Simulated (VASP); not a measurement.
Input:

```xyz
10
Lattice="2.8821 0.0000 0.0000 0.0000 4.0759 0.0000 0.0000 0.0000 25.2008" Properties=species:S:1:pos:R:3 pbc="T T T"
Ga     1.4411     0.0000     8.3272
Ga     1.4411     2.0380    10.5619
Ga     1.4411     0.0000    12.6004
Ga     1.4411     2.0380    14.6389
Ga     1.4411     4.0759    16.8736
Co     2.8821     2.0380     8.6371
Co     0.0000     0.0000    10.5902
Co     0.0000     2.0380    12.6004
Co     0.0000     0.0000    14.6106
Co     0.0000     2.0380    16.5638
```

Method: PBE GGA, VASP's PBE PAW potentials (set 64) (plane waves; VASP). Settings: PREC = Normal, 400 eV cut-off, 10×7×1 Γ-centred mesh, first-order Methfessel-Paxton smearing of 0.10 eV, potentials Ga_d Co.

Question: What does the run give for the energy per atom (σ→0), band gap (on the k-mesh) with the smallest direct gap where there is one?

Answer: 
```yaml
band gap (on the k-mesh): none (metal, semimetal or under 0.01 eV)
energy per atom (σ→0): -5.034 eV/atom
```

The cell is a thin slab with vacuum, built from CoGa (CsCl type): (110) face. The run is not spin-polarised, so no magnetic state was tried.
